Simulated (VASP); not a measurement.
# ZnBr2 (R3m) in VASP: notebook

Aim: see how the results for ZnBr2 move with the level of theory and the settings. Levels: HSE06, PBE. Tasks: single point.

All numbers are computed with VASP 6.6.1; they aren't measurements. Logs are shortened: lines on timing, memory, paths and dates and some standing lists are left out, and cuts for length are marked.

### 1 The structure

Symmetry: R3m, No. 160, trigonal system. The conventional cell has a = 3.628 Å, b = 3.628 Å, c = 19.642 Å, α = 90.00°, β = 90.00°, γ = 120.00°. Zn (site symmetry 3m) is surrounded by 6 Br at 2.66 Å. Around Br (site symmetry 3m) lie 3 Zn at 2.66 Å. Br (site symmetry 3m) has 3 Zn at 2.66 Å as nearest neighbours.

The cell was built by a generator and needn't be a form met in nature.

### 2 Single point, HSE06

The input, POSCAR:

```
ZnBr2
1.0
    1.8140475658      1.0473408504      6.5474462509
   -1.8140475658      1.0473408504      6.5474462509
    0.0000000000     -2.0946817008      6.5474462509
Zn Br
1 2
Direct
    0.0000027675      0.0000027675      0.0000027675
    0.4164380181      0.4164380181      0.4164380181
    0.2502258811      0.2502258811      0.2502258811
```

The input, INCAR.step1:

```
SYSTEM = ZnBr2
ALGO = Normal ; EDIFF = 1E-5
ENCUT = 520 ; GGA = PE
ISIF = 2 ; ISMEAR = 0
LASPH = .True. ; LCHARG = .False.
LREAL = .False. ; LWAVE = .True.
NBANDS = 20 ; NELM = 100
PREC = Accurate ; SIGMA = 0.01
```

The input, INCAR.step2:

```
SYSTEM = ZnBr2
ALGO = Normal ; EDIFF = 1E-6
ENCUT = 520 ; GGA = PE
HFSCREEN = 0.2079 ; ISIF = 2
ISMEAR = 0 ; ISTART = 1
LASPH = .True. ; LCHARG = .False.
LHFCALC = .True. ; LREAL = .False.
LWAVE = .False. ; NBANDS = 20
NELM = 100 ; PREC = Accurate
PRECFOCK = Normal ; SIGMA = 0.01
```

The input, KPOINTS:

```
k-points
0
Gamma
  4 4 4
  0 0 0
```

Potentials or basis: VASP PAW PBE potentials, release 64 (Zn, Br).

On the command line:

```bash
$ cat potpaw_PBE.64/Zn/POTCAR potpaw_PBE.64/Br/POTCAR > POTCAR
$ cp INCAR.step1 INCAR
$ mpirun -np 1 vasp_std > vasp.out
$ cp INCAR.step2 INCAR
$ mpirun -np 1 vasp_std > vasp.out
```

OUTCAR:

```text
SYSTEM = ZnBr2
   EDIFF = 1E-6
   ENCUT = 520
   GGA = PE
   HFSCREEN = 0.2079
   ISIF = 2
   ISMEAR = 0
   ISTART = 1
   LASPH = .True.
   LHFCALC = .True.
   LREAL = .False.
   NELM = 100
   PREC = Accurate
   PRECFOCK = Normal

 ion  position               nearest neighbor table
   1  0.000  0.000  0.000-   2 2.66   2 2.66   2 2.66   3 2.66   3 2.66   3 2.66
   2  0.416  0.416  0.416-   1 2.66   1 2.66   1 2.66
   3  0.250  0.250  0.250-   1 2.66   1 2.66   1 2.66

  LATTYP: Found a trigonal (rhomboedric) cell.
 ALAT       =     6.8743540668
 COS(alpha) =     0.8607280865

  Lattice vectors:

 A1 = (   1.8140475658,   1.0473408504,   6.5474462509)
 A2 = (  -1.8140475658,   1.0473408504,   6.5474462509)
 A3 = (   0.0000000000,  -2.0946817008,   6.5474462509)

Analysis of symmetry for initial positions (statically):
=====================================================================
 Subroutine PRICEL returns:
 Original cell was already a primitive cell.

 Routine SETGRP: Setting up the symmetry group for a
 trigonal (rhombohedral) supercell.

 Subroutine GETGRP returns: Found  6 space group operations
 (whereof  6 operations were pure point group operations)
 out of a pool of 12 trial point group operations.

The static configuration has the point symmetry C_3v.

Analysis of symmetry for dynamics (positions and initial velocities):
=====================================================================
 Subroutine PRICEL returns:
 Original cell was already a primitive cell.

 Routine SETGRP: Setting up the symmetry group for a
 trigonal (rhombohedral) supercell.

 Subroutine GETGRP returns: Found  6 space group operations
 (whereof  6 operations were pure point group operations)
 out of a pool of 12 trial point group operations.

The dynamic configuration has the point symmetry C_3v.

 Subroutine INISYM returns: Found  6 space group operations
 (whereof  6 operations are pure point group operations),
 and found     1 'primitive' translations

----------------------------------------------------------------------------------------

                                     Primitive cell

  volume of cell :      74.6380

  direct lattice vectors                    reciprocal lattice vectors
     1.814047566  1.047340850  6.547446251     0.275626731  0.159133167  0.050910434
    -1.814047566  1.047340850  6.547446251    -0.275626731  0.159133167  0.050910434
     0.000000000 -2.094681701  6.547446251     0.000000000 -0.318266334  0.050910434

  length of vectors
     6.874354067  6.874354067  6.874354067     0.322312476  0.322312476  0.322312476

  position of ions in fractional coordinates (direct lattice)
     0.000002767  0.000002767  0.000002767
     0.416438018  0.416438018  0.416438018
     0.250225881  0.250225881  0.250225881

  ion indices of the primitive-cell ions
   primitive index   ion index
                 1           1
                 2           2
                 3           3

----------------------------------------------------------------------------------------

 KPOINTS: k-points

Automatic generation of k-mesh.
 Grid dimensions read from file:
 generate k-points for:    4    4    4

 Generating k-lattice:

  Cartesian coordinates                     Fractional coordinates (reciprocal lattice)
     0.068906683  0.039783292  0.012727609     0.250000000  0.000000000  0.000000000
    -0.068906683  0.039783292  0.012727609     0.000000000  0.250000000  0.000000000
     0.000000000 -0.079566584  0.012727609     0.000000000  0.000000000  0.250000000

  Length of vectors
     0.080578119  0.080578119  0.080578119

  Shift w.r.t. Gamma in fractional coordinates (k-lattice)
     0.000000000  0.000000000  0.000000000

 Subroutine IBZKPT returns following result:
 ===========================================

 Found     13 irreducible k-points:

 Following reciprocal coordinates:
            Coordinates               Weight
  0.000000  0.000000  0.000000      1.000000
  0.250000 -0.000000  0.000000      6.000000
  0.500000 -0.000000  0.000000      3.000000
  0.250000  0.250000  0.000000      6.000000
  0.500000  0.250000  0.000000     12.000000
 -0.250000  0.250000  0.000000      6.000000
  0.500000  0.500000  0.000000      3.000000
  0.250000  0.250000  0.250000      2.000000
  0.500000  0.250000  0.250000      6.000000
 -0.250000  0.250000  0.250000      6.000000
  0.500000  0.500000  0.250000      6.000000
 -0.250000  0.500000  0.250000      6.000000
  0.500000  0.500000  0.500000      1.000000
   k-points           NKPTS =     13   k-points in BZ     NKDIM =     64   number of bands    NBANDS=     20
   number of dos      NEDOS =    301   number of ions     NIONS =      3
   total plane-waves  NPLWV = 157464
   dimension x,y,z NGX =    54 NGY =   54 NGZ =   54
   dimension x,y,z NGXF=   108 NGYF=  108 NGZF=  108
   ions per type =               1   2
   NGX,Y,Z   is equivalent  to a cutoff of  13.06, 13.06, 13.06 a.u.
   NGXF,Y,Z  is equivalent  to a cutoff of  26.12, 26.12, 26.12 a.u.
 SYSTEM =  ZnBr2
   PREC   = accura    normal or accurate (medium, high low for compatibility)
   ISTART =      1    job   : 0-new  1-cont  2-samecut
   ICHARG =      0    charge: 1-file 2-atom 10-const
   ISPIN  =      1    spin polarized calculation?
   LNONCOLLINEAR =      F non collinear calculations
   LSORBIT =      F    spin-orbit coupling
   LASPH  =      T    aspherical Exc in radial PAW
   ENCUT  =  520.0 eV  38.22 Ry    6.18 a.u.  12.78 12.78 12.78*2*pi/ulx,y,z
   NELM   =    100;   NELMIN=  2; NELMDL=  0     # of ELM steps
   EDIFF  = 0.1E-05   stopping-criterion for ELM
   LREAL  =      F    real-space projection
   EDIFFG = 0.1E-04   stopping-criterion for IOM
   NSW    =      0    number of steps for IOM
   IBRION =     -1    ionic relax: 0-MD 1-quasi-New 2-CG
   NFREE  =      0    steps in history (QN), initial steepest desc. (CG)
   ISIF   =      2    stress and relaxation
   ISYM   =      3    0-nonsym 1-usesym 2-fastsym
   POTIM  = 0.5000    time-step for ionic-motion
   TEBEG  =    0.0;   TEEND  =   0.0 temperature during run
   PSTRESS=    0.0 pullay stress
   NELECT =      26.0000    total number of electrons
   NUPDOWN=      -1.0000    fix difference up-down
   EMIN   =  10.00;   EMAX   =-10.00  energy-range for DOS
   EFERMI =   0.00;   METHOD = LEGACY
   ISMEAR =     0;   SIGMA  =   0.01  broadening in eV -4-tet -1-fermi 0-gaus
   EFERMI_NEDOS =   21; number of points for ismear=-14 and -15
   IALGO  =     38    algorithm
   IMIX   =      1    mixing-type and parameters
     AMIX     =   0.40;   BMIX     =  1.00
     AMIX_MAG =   1.60;   BMIX_MAG =  1.00
  volume/ion in A,a.u.               =      24.88       167.89
  Fermi-wavevector in a.u.,A,eV,Ry     =   1.151894  2.176765 18.053034  1.326861
  Thomas-Fermi vector in A             =   2.288549
   LORBIT       =      0    0 simple, 1 ext, 2 COOP (PROOUT), +10 PAW based schemes
   GGA     = PE    functional components
   LHFCALC =     T    Hartree Fock is set to
   PRECFOCK=normal    Normal, Fast or Accurate (Low or Medium for compatibility)
   ENCUT4O =  -1.0   cutoff for four orbital integrals eV
   NKREDX  =     1    reduce k-point grid by
   NKREDY  =     1    reduce k-point grid by
   NKREDZ  =     1    reduce k-point grid by
   AEXX    =    0.2500 exact exchange contribution
   HFSCREEN=    0.2079 screening length (either q_TF or 0.3 A-1)
   HFSCREENC=   0.2079 screening length for correlation (either q_TF or 0.3 A-1)
   ENCUTFOCK=  -1.0 apply spherical cutoff to Coloumb kernel
   IVDW    =     0    specifies the selected vdW correction
   LEPSILON=     F    determine dielectric tensor
   LRPA    =     F    only Hartree local field effects (RPA)
 non-spin polarized calculation
 Gauss-broadening in eV      SIGMA  =   0.01
  energy-cutoff  :      520.00
  volume of cell :       74.64
 maximum number of plane-waves:      2028
 NGX is ok and might be reduce to    54
  NGX = 40; NGY = 40; NGZ = 40

 number of electron      25.9999996 magnetization

 Free energy of the ion-electron system (eV)
  ---------------------------------------------------
  ext. energy  EPLUGINS =         0.00000000
  ---------------------------------------------------
  free energy    TOTEN  =        -8.11463697 eV

  energy without entropy =       -8.11463697  energy(sigma->0) =       -8.11463697

 E-fermi :   0.1559     XC(G=0):  -7.5312

 val. band max:        0.1075602354   @ k =   0.5000   0.5000   0.5000
 cond. band min:       3.5673816780   @ k =   0.0000   0.0000   0.0000
 fundamental gap:      3.4598214426
 Fermi energy:         0.1559367403

 k-point     1 :       0.0000    0.0000    0.0000
  band No.  band energies     occupation
      1     -15.8468      2.00000
      2     -14.9964      2.00000
      3      -7.6176      2.00000
      4      -7.6176      2.00000
      5      -7.5965      2.00000
      6      -7.5324      2.00000
[... 12 lines left out ...]
     19      11.5404      0.00000
     20      12.8822      0.00000

 k-point     2 :       0.2500   -0.0000    0.0000
  band No.  band energies     occupation
      1     -15.4656      2.00000
      2     -14.7476      2.00000
      3      -7.6663      2.00000
      4      -7.5696      2.00000
      5      -7.5297      2.00000
      6      -7.5197      2.00000
[... 12 lines left out ...]
     19      11.7792      0.00000
     20      11.9813      0.00000

 k-point     3 :       0.5000   -0.0000    0.0000
  band No.  band energies     occupation
      1     -15.0195      2.00000
      2     -14.4752      2.00000
      3      -7.6343      2.00000
      4      -7.6073      2.00000
      5      -7.4978      2.00000
      6      -7.4354      2.00000
[... 12 lines left out ...]
     19      12.3818      0.00000
     20      12.5362      0.00000

 k-point     4 :       0.2500    0.2500    0.0000
  band No.  band energies     occupation
      1     -15.4436      2.00000
      2     -14.7766      2.00000
      3      -7.6632      2.00000
      4      -7.5690      2.00000
      5      -7.5298      2.00000
      6      -7.5225      2.00000
[... 12 lines left out ...]
     19      11.9870      0.00000
     20      12.2012      0.00000

 k-point     5 :       0.5000    0.2500    0.0000
  band No.  band energies     occupation
      1     -15.0011      2.00000
      2     -14.5080      2.00000
      3      -7.6765      2.00000
      4      -7.5835      2.00000
      5      -7.4894      2.00000
      6      -7.4410      2.00000
[... 12 lines left out ...]
     19      11.4070      0.00000
     20      12.5239      0.00000

 k-point     6 :      -0.2500    0.2500    0.0000
  band No.  band energies     occupation
      1     -15.0292      2.00000
      2     -14.4738      2.00000
      3      -7.6772      2.00000
      4      -7.5915      2.00000
      5      -7.4902      2.00000
      6      -7.4340      2.00000
[... 12 lines left out ...]
     19      11.4531      0.00000
     20      12.7250      0.00000

 k-point     7 :       0.5000    0.5000    0.0000
  band No.  band energies     occupation
      1     -14.9658      2.00000
      2     -14.5402      2.00000
      3      -7.6248      2.00000
      4      -7.6058      2.00000
      5      -7.5078      2.00000
      6      -7.4355      2.00000
[... 12 lines left out ...]
     19      11.0544      0.00000
     20      13.5205      0.00000

 k-point     8 :       0.2500    0.2500    0.2500
  band No.  band energies     occupation
      1     -15.7808      2.00000
      2     -15.0866      2.00000
      3      -7.6177      2.00000
      4      -7.6177      2.00000
      5      -7.5836      2.00000
      6      -7.5322      2.00000
[... 12 lines left out ...]
     19      11.5659      0.00000
     20      13.0840      0.00000

 k-point     9 :       0.5000    0.2500    0.2500
  band No.  band energies     occupation
      1     -15.3868      2.00000
      2     -14.8484      2.00000
      3      -7.6547      2.00000
      4      -7.5694      2.00000
      5      -7.5298      2.00000
      6      -7.5297      2.00000
[... 12 lines left out ...]
     19      11.4564      0.00000
     20      12.2498      0.00000

 k-point    10 :      -0.2500    0.2500    0.2500
  band No.  band energies     occupation
      1     -14.9945      2.00000
      2     -14.5060      2.00000
      3      -7.6296      2.00000
      4      -7.6065      2.00000
      5      -7.5025      2.00000
      6      -7.4355      2.00000
[... 12 lines left out ...]
     19      11.1777      0.00000
     20      12.7480      0.00000

 k-point    11 :       0.5000    0.5000    0.2500
  band No.  band energies     occupation
      1     -15.3557      2.00000
      2     -14.8865      2.00000
      3      -7.6515      2.00000
      4      -7.5688      2.00000
      5      -7.5326      2.00000
      6      -7.5299      2.00000
[... 12 lines left out ...]
     19      11.5645      0.00000
     20      12.0144      0.00000

 k-point    12 :      -0.2500    0.5000    0.2500
  band No.  band energies     occupation
      1     -14.9687      2.00000
      2     -14.5466      2.00000
      3      -7.6757      2.00000
      4      -7.5749      2.00000
      5      -7.4881      2.00000
      6      -7.4493      2.00000
[... 12 lines left out ...]
     19      11.1907      0.00000
     20      11.6529      0.00000

 k-point    13 :       0.5000    0.5000    0.5000
  band No.  band energies     occupation
      1     -15.6928      2.00000
      2     -15.1984      2.00000
      3      -7.6178      2.00000
      4      -7.6178      2.00000
      5      -7.5719      2.00000
      6      -7.5321      2.00000
[... 12 lines left out ...]
     19      12.2757      0.00000
     20      13.0075      0.00000

------------------------ aborting loop because EDIFF is reached ----------------------------------------

  FORCE on cell =-STRESS in cart. coord.  units (eV):
  Direction    XX          YY          ZZ          XY          YZ          ZX
  --------------------------------------------------------------------------------------
  -------------------------------------------------------------------------------------
  Total        0.8151601      0.8151601      0.5925379     -0.0000000      0.0000000      0.0000000
  in kB       17.4982083     17.4982083     12.7194049     -0.0000000      0.0000000      0.0000000
  external PRESSURE =      15.9052738 kB  Pullay stress =       0.0000000 kB

 VOLUME and BASIS-vectors are now :
 -----------------------------------------------------------------------------
  energy-cutoff  :      520.00
  volume of cell :       74.64
      direct lattice vectors                 reciprocal lattice vectors
     1.814047566  1.047340850  6.547446251     0.275626731  0.159133167  0.050910434
    -1.814047566  1.047340850  6.547446251    -0.275626731  0.159133167  0.050910434
     0.000000000 -2.094681701  6.547446251     0.000000000 -0.318266334  0.050910434

 POSITION                                       TOTAL-FORCE (eV/Angst)
 -----------------------------------------------------------------------------------
      0.00000      0.00000      0.00005         0.000000      0.000000     -0.000221
      0.00000      0.00000      8.17982        -0.000000      0.000000     -0.043875
      0.00000      0.00000      4.91502        -0.000000     -0.000000      0.044095
 -----------------------------------------------------------------------------------
    total drift:                               -0.000004      0.000002     -0.000030

  FREE ENERGIE OF THE ION-ELECTRON SYSTEM (eV)
  ---------------------------------------------------
  free  energy   TOTEN  =        -8.1146369727 eV

  energy  without entropy=       -8.1146369727  energy(sigma->0) =       -8.11463697
```

Run time: 47 min. Hardware: 1 thread of Intel Xeon 6975P-C (Granite Rapids), shared host; peak memory 0.52 GiB.

Results:

| Property | Result |
| --- | --- |
| Free energy | -8.1146 eV |
| Pressure | 1.6 GPa |
| Largest force | 0.044 eV/Å |
| Band gap on the k mesh | 3.46 eV, indirect (least direct gap 3.56 eV) |

Forces in eV/Å, atoms in the order of the input:
```
Zn   0.000  0.000  0.000
Br   0.000  0.000 -0.044
Br   0.000  0.000  0.044
```

Levels at points of the mesh, in eV from the valence-band top:
| k point | band 10 | band 11 | band 12 | band 13 | band 14 | band 15 | band 16 | band 17 |
| --- | --- | --- | --- | --- | --- | --- | --- | --- |
| (0.00, 0.00, 0.00) | -0.47 | -0.47 | -0.10 | -0.10 | 3.46 | 7.62 | 9.40 | 9.40 |
| (0.50, 0.00, 0.00) | -3.21 | -1.60 | -0.76 | -0.31 | 3.79 | 5.79 | 7.92 | 9.84 |
| (0.50, 0.50, 0.00) | -3.01 | -1.76 | -0.79 | -0.54 | 4.18 | 6.11 | 7.97 | 9.25 |
| (0.50, 0.50, 0.50) | -0.56 | -0.56 | 0.00 | 0.00 | 4.49 | 7.11 | 9.33 | 9.33 |

Caveat: the k mesh is coarse (spacing up to 0.51 Å⁻¹), so the values aren't converged, least of all with exact exchange; the PAW data sets were made with another functional, which shifts forces and pressure a little.

(Continued in part 2 of 2.)
